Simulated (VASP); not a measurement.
These are PBE GGA, VASP's PBE PAW potentials (set 64) (plane waves; VASP) values and carry that method's errors.

The input files of a VASP run:

INCAR:
```
ALGO = Normal
DIPOL = 0.5 0.5 0.5
EDIFF = 1E-5
EDIFFG = -0.03
ENCUT = 450
GGA = PE
IBRION = 2
IDIPOL = 3
ISIF = 2
ISMEAR = 0
LASPH = T
LCHARG = F
LDIPOL = T
LMAXMIX = 4
LREAL = Auto
LWAVE = T
NELM = 100
NELMIN = 4
NSW = 50
PREC = Normal
SIGMA = 0.05
SYSTEM = BaF2(110) slab
```

**KPOINTS**
```
Automatic mesh
0
Gamma
5 3 1
0 0 0
```

**POSCAR**
```
BaF2(110) slab
1.0
  4.4466162981   0.0000000000   0.0000000000
  0.0000000000   6.2884651376   0.0000000000
  0.0000000000   0.0000000000  28.5538774529
Ba F
6 12
direct
  0.0000000000   0.0000000000   0.3053410000
  0.5000000000   0.5000000000   0.3832050000
  0.0000000000   0.0000000000   0.4610680000
  0.5000000000   0.5000000000   0.5389320000
  0.0000000000   0.0000000000   0.6167950000
  0.5000000000   0.5000000000   0.6946590000
  0.5000000000   0.2500000000   0.3053410000
  0.0000000000   0.2500000000   0.3832050000
  0.0000000000   0.7500000000   0.3832050000
  0.5000000000   0.7500000000   0.3053410000
  0.5000000000   0.2500000000   0.4610680000
  0.0000000000   0.2500000000   0.5389320000
  0.0000000000   0.7500000000   0.5389320000
  0.5000000000   0.7500000000   0.4610680000
  0.5000000000   0.2500000000   0.6167950000
  0.0000000000   0.2500000000   0.6946590000
  0.0000000000   0.7500000000   0.6946590000
  0.5000000000   0.7500000000   0.6167950000
```

POTCAR, in this order: Ba_sv F (PBE.64 set). Program: vasp_std.

The run wrote:

OSZICAR:
```
...
   2 F= -.10121653E+03 E0= -.10121653E+03  d E =-.113424E+00
       N       E                     dE             d eps       ncg     rms          rms(c)
DAV:   1    -0.101000029184E+03    0.21650E+00   -0.14937E+02  1032   0.448E+01    0.224E+00
DAV:   2    -0.101349575029E+03   -0.34955E+00   -0.38955E+00  1122   0.666E+00    0.128E+00
DAV:   3    -0.101332631633E+03    0.16943E-01   -0.11570E-01  1440   0.126E+00    0.686E-01
DAV:   4    -0.101321222497E+03    0.11409E-01   -0.35867E-02  1192   0.101E+00    0.259E-01
DAV:   5    -0.101319988199E+03    0.12343E-02   -0.94445E-03  1296   0.415E-01    0.108E-01
DAV:   6    -0.101320078605E+03   -0.90406E-04   -0.20181E-03  1472   0.209E-01    0.479E-02
DAV:   7    -0.101320332504E+03   -0.25390E-03   -0.64937E-04  1328   0.138E-01    0.304E-02
DAV:   8    -0.101320587580E+03   -0.25508E-03   -0.24564E-04  1200   0.755E-02    0.187E-02
DAV:   9    -0.101320782478E+03   -0.19490E-03   -0.14703E-04  1272   0.471E-02    0.167E-02
DAV:  10    -0.101320954567E+03   -0.17209E-03   -0.54851E-05  1008   0.367E-02    0.143E-02
DAV:  11    -0.101321063664E+03   -0.10910E-03   -0.77980E-05  1044   0.398E-02    0.724E-03
DAV:  12    -0.101321108705E+03   -0.45041E-04   -0.10205E-05   748   0.119E-02    0.538E-03
DAV:  13    -0.101321133811E+03   -0.25106E-04   -0.10644E-05   750   0.150E-02    0.244E-03
DAV:  14    -0.101321141866E+03   -0.80543E-05   -0.28908E-06   702   0.665E-03
   3 F= -.10132114E+03 E0= -.10132114E+03  d E =-.218034E+00
       N       E                     dE             d eps       ncg     rms          rms(c)
DAV:   1    -0.101320366053E+03    0.76776E-03   -0.69246E-01  1128   0.303E+00    0.141E-01
DAV:   2    -0.101321613913E+03   -0.12479E-02   -0.13966E-02  1160   0.409E-01    0.680E-02
DAV:   3    -0.101321569932E+03    0.43981E-04   -0.35242E-04  1504   0.668E-02    0.390E-02
DAV:   4    -0.101321527857E+03    0.42075E-04   -0.13663E-04  1120   0.694E-02    0.941E-03
DAV:   5    -0.101321531401E+03   -0.35441E-05   -0.38443E-05  1064   0.235E-02
   4 F= -.10132153E+03 E0= -.10132153E+03  d E =-.218424E+00
       N       E                     dE             d eps       ncg     rms          rms(c)
DAV:   1    -0.101327131752E+03   -0.56039E-02   -0.13515E+01  1032   0.135E+01    0.470E-01
DAV:   2    -0.101350841024E+03   -0.23709E-01   -0.27648E-01  1136   0.183E+00    0.245E-01
DAV:   3    -0.101350311152E+03    0.52987E-03   -0.83007E-03  1520   0.275E-01    0.147E-01
DAV:   4    -0.101349014601E+03    0.12966E-02   -0.13541E-03  1208   0.208E-01    0.562E-02
DAV:   5    -0.101348683459E+03    0.33114E-03   -0.87026E-04  1248   0.157E-01    0.267E-02
DAV:   6    -0.101348587458E+03    0.96001E-04   -0.22686E-04  1360   0.847E-02    0.189E-02
DAV:   7    -0.101348532930E+03    0.54528E-04   -0.84775E-05  1144   0.608E-02    0.141E-02
DAV:   8    -0.101348543434E+03   -0.10504E-04   -0.60384E-05  1248   0.503E-02    0.719E-03
DAV:   9    -0.101348577173E+03   -0.33739E-04   -0.47438E-05   944   0.337E-02    0.115E-02
DAV:  10    -0.101348588608E+03   -0.11435E-04   -0.57315E-06   720   0.983E-03    0.653E-03
DAV:  11    -0.101348606441E+03   -0.17833E-04   -0.89354E-06   700   0.110E-02    0.181E-03
DAV:  12    -0.101348613496E+03   -0.70545E-05   -0.14404E-06   720   0.366E-03
   5 F= -.10134861E+03 E0= -.10134861E+03  d E =-.270821E-01
       N       E                     dE             d eps       ncg     rms          rms(c)
DAV:   1    -0.101337944667E+03    0.10662E-01   -0.10788E+01  1032   0.121E+01    0.421E-01
DAV:   2    -0.101356913356E+03   -0.18969E-01   -0.22082E-01  1120   0.165E+00    0.218E-01
DAV:   3    -0.101356560167E+03    0.35319E-03   -0.68226E-03  1528   0.247E-01    0.132E-01
DAV:   4    -0.101355552817E+03    0.10074E-02   -0.11711E-03  1176   0.181E-01    0.504E-02
DAV:   5    -0.101355336883E+03    0.21593E-03   -0.60744E-04  1248   0.130E-01    0.252E-02
DAV:   6    -0.101355242824E+03    0.94059E-04   -0.16437E-04  1272   0.868E-02    0.163E-02
DAV:   7    -0.101355200510E+03    0.42314E-04   -0.51069E-05  1048   0.575E-02    0.986E-03
DAV:   8    -0.101355209499E+03   -0.89886E-05   -0.44161E-05  1048   0.443E-02
   6 F= -.10135521E+03 E0= -.10135521E+03  d E =-.336781E-01
       N       E                     dE             d eps       ncg     rms          rms(c)
DAV:   1    -0.101350771877E+03    0.44286E-02   -0.67014E+00  1044   0.103E+01    0.331E-01
DAV:   2    -0.101363248814E+03   -0.12477E-01   -0.13600E-01  1192   0.140E+00    0.163E-01
DAV:   3    -0.101362884111E+03    0.36470E-03   -0.29575E-03  1514   0.193E-01    0.101E-01
DAV:   4    -0.101362302790E+03    0.58132E-03   -0.81988E-04  1232   0.179E-01    0.364E-02
DAV:   5    -0.101362227783E+03    0.75006E-04   -0.42136E-04  1200   0.109E-01    0.183E-02
DAV:   6    -0.101362185239E+03    0.42544E-04   -0.91171E-05  1248   0.760E-02    0.113E-02
DAV:   7    -0.101362172691E+03    0.12548E-04   -0.32137E-05   984   0.406E-02    0.594E-03
DAV:   8    -0.101362169151E+03    0.35402E-05   -0.10976E-05   708   0.382E-02
   7 F= -.10136217E+03 E0= -.10136217E+03  d E =-.695965E-02
       N       E                     dE             d eps       ncg     rms          rms(c)
DAV:   1    -0.101357587308E+03    0.45854E-02   -0.31113E+00  1050   0.707E+00    0.224E-01
DAV:   2    -0.101363356175E+03   -0.57689E-02   -0.62750E-02  1192   0.951E-01    0.111E-01
DAV:   3    -0.101363192277E+03    0.16390E-03   -0.13569E-03  1594   0.132E-01    0.698E-02
DAV:   4    -0.101362918737E+03    0.27354E-03   -0.43144E-04  1170   0.140E-01    0.225E-02
DAV:   5    -0.101362897288E+03    0.21449E-04   -0.21234E-04  1168   0.725E-02    0.125E-02
DAV:   6    -0.101362876872E+03    0.20416E-04   -0.24285E-05   896   0.475E-02    0.757E-03
DAV:   7    -0.101362867125E+03    0.97467E-05   -0.30294E-05   976   0.446E-02
   8 F= -.10136287E+03 E0= -.10136287E+03  d E =-.765763E-02
       N       E                     dE             d eps       ncg     rms          rms(c)
DAV:   1    -0.101362670668E+03    0.20620E-03   -0.19746E-01  1044   0.178E+00    0.572E-02
DAV:   2    -0.101363038315E+03   -0.36765E-03   -0.39896E-03  1112   0.239E-01    0.272E-02
DAV:   3    -0.101363029634E+03    0.86807E-05   -0.87160E-05  1326   0.339E-02    0.168E-02
DAV:   4    -0.101363015677E+03    0.13957E-04   -0.23912E-05   862   0.323E-02    0.576E-03
DAV:   5    -0.101363014774E+03    0.90372E-06   -0.11244E-05   672   0.182E-02
   9 F= -.10136301E+03 E0= -.10136301E+03  d E =-.780527E-02
       N       E                     dE             d eps       ncg     rms          rms(c)
DAV:   1    -0.101362983188E+03    0.32489E-04   -0.51327E-01  1106   0.289E+00    0.101E-01
DAV:   2    -0.101364013056E+03   -0.10299E-02   -0.11260E-02  1152   0.399E-01    0.468E-02
DAV:   3    -0.101364013875E+03   -0.81973E-06   -0.30327E-04  1508   0.559E-02    0.282E-02
DAV:   4    -0.101364000478E+03    0.13397E-04   -0.68355E-05   964   0.466E-02    0.104E-02
DAV:   5    -0.101364003548E+03   -0.30699E-05   -0.16137E-05   792   0.175E-02
  10 F= -.10136400E+03 E0= -.10136400E+03  d E =-.988774E-03
       N       E                     dE             d eps       ncg     rms          rms(c)
DAV:   1    -0.101359474774E+03    0.45257E-02   -0.27512E+00  1046   0.669E+00    0.235E-01
DAV:   2    -0.101365023422E+03   -0.55486E-02   -0.60468E-02  1146   0.924E-01    0.109E-01
DAV:   3    -0.101365053650E+03   -0.30228E-04   -0.16464E-03  1528   0.130E-01    0.653E-02
DAV:   4    -0.101365010573E+03    0.43078E-04   -0.37520E-04  1116   0.106E-01    0.240E-02
DAV:   5    -0.101365032045E+03   -0.21472E-04   -0.93913E-05  1114   0.405E-02    0.133E-02
DAV:   6    -0.101365057808E+03   -0.25763E-04   -0.25361E-05   900   0.247E-02    0.529E-03
DAV:   7    -0.101365067191E+03   -0.93833E-05   -0.62748E-06   738   0.926E-03
  11 F= -.10136507E+03 E0= -.10136507E+03  d E =-.205242E-02
```

### OUTCAR
```
------------------------ aborting loop because EDIFF is reached ----------------------------------------
  FORCE on cell =-STRESS in cart. coord.  units (eV):
  Direction    XX          YY          ZZ          XY          YZ          ZX
  --------------------------------------------------------------------------------------
  Total       -6.6470150     -3.1583270     -4.6621698      0.0000000      0.0000000      0.0000000
  in kB      -13.3382188     -6.3376503     -9.3553332      0.0000000      0.0000000      0.0000000
  external PRESSURE =      -9.6770674 kB  Pullay stress =       0.0000000 kB
  volume of cell :      798.43
      direct lattice vectors                 reciprocal lattice vectors
     4.446616298  0.000000000  0.000000000     0.224890104  0.000000000  0.000000000
     0.000000000  6.288465138  0.000000000     0.000000000  0.159021316  0.000000000
     0.000000000  0.000000000 28.553877453     0.000000000  0.000000000  0.035021513
 POSITION                                       TOTAL-FORCE (eV/Angst)
 -----------------------------------------------------------------------------------
      4.44662      0.00000      8.85133         0.000000      0.000000     -0.011472
      2.22331      3.14423     10.83463         0.000000      0.000000     -0.001920
      4.44662      0.00000     13.19953         0.000000      0.000000      0.019589
      2.22331      3.14423     15.35434         0.000000      0.000000     -0.019589
      4.44662      0.00000     17.71925         0.000000      0.000000      0.001920
      2.22331      3.14423     19.70255         0.000000      0.000000      0.011472
      2.22331      1.46462      8.74470         0.000000     -0.000275      0.029977
      4.44662      1.56545     10.93145         0.000000     -0.011360      0.025964
      4.44662      4.72301     10.93145         0.000000      0.011360      0.025964
      2.22331      4.82385      8.74470         0.000000      0.000275      0.029977
      2.22331      1.57605     13.14214         0.000000     -0.002701      0.013267
      4.44662      1.56819     15.41173         0.000000      0.002701     -0.013267
      4.44662      4.72028     15.41173         0.000000     -0.002701     -0.013267
      2.22331      4.71242     13.14214         0.000000      0.002701      0.013267
      2.22331      1.57878     17.62242         0.000000      0.011360     -0.025964
      4.44662      1.67962     19.80917         0.000000      0.000275     -0.029977
      4.44662      4.60885     19.80917         0.000000     -0.000275     -0.029977
      2.22331      4.70969     17.62242         0.000000     -0.011360     -0.025964
 -----------------------------------------------------------------------------------
    total drift:                                0.000000      0.000000     -0.000000
  FREE ENERGIE OF THE ION-ELECTRON SYSTEM (eV)
  ---------------------------------------------------
  free  energy   TOTEN  =      -101.3650671914 eV

  energy  without entropy=     -101.3650671914  energy(sigma->0) =     -101.36506719

 reached required accuracy - stopping structural energy minimisation
```
(Selected blocks of OUTCAR.)

CONTCAR:
```
BaF2(110) slab
   1.00000000000000
     4.4466162981000004    0.0000000000000000    0.0000000000000000
     0.0000000000000000    6.2884651376000003    0.0000000000000000
     0.0000000000000000    0.0000000000000000   28.5538774529000001
  Ba              F
     6    12
Direct
     1.0000000000000000    0.0000000000000000    0.3099869244355714
     0.5000000000000000    0.5000000000000000    0.3794450745254528
     1.0000000000000000    0.0000000000000000    0.4622676722319870
     0.5000000000000000    0.5000000000000000    0.5377323277680131
     1.0000000000000000    0.0000000000000000    0.6205549254745472
     0.5000000000000000    0.5000000000000000    0.6900130755644288
     0.5000000000000000    0.2329050684822439    0.3062527634735133
     1.0000000000000000    0.2489406622177756    0.3828360396614952
     1.0000000000000000    0.7510593377822243    0.3828360396614952
     0.5000000000000000    0.7670949315177561    0.3062527634735133
     0.5000000000000000    0.2506250442579509    0.4602577448360265
     1.0000000000000000    0.2493749557420492    0.5397422551639735
     1.0000000000000000    0.7506250442579510    0.5397422551639735
     0.5000000000000000    0.7493749557420490    0.4602577448360265
     0.5000000000000000    0.2510593377822244    0.6171639603385050
     1.0000000000000000    0.2670949315177562    0.6937472365264867
     1.0000000000000000    0.7329050684822439    0.6937472365264867
     0.5000000000000000    0.7489406622177757    0.6171639603385050
```

At this cut-off the stress carries a Pulay error, which pulls relaxed volumes low.

The cell is a thin slab with vacuum, built from BaF2 (fluorite): (110) face.
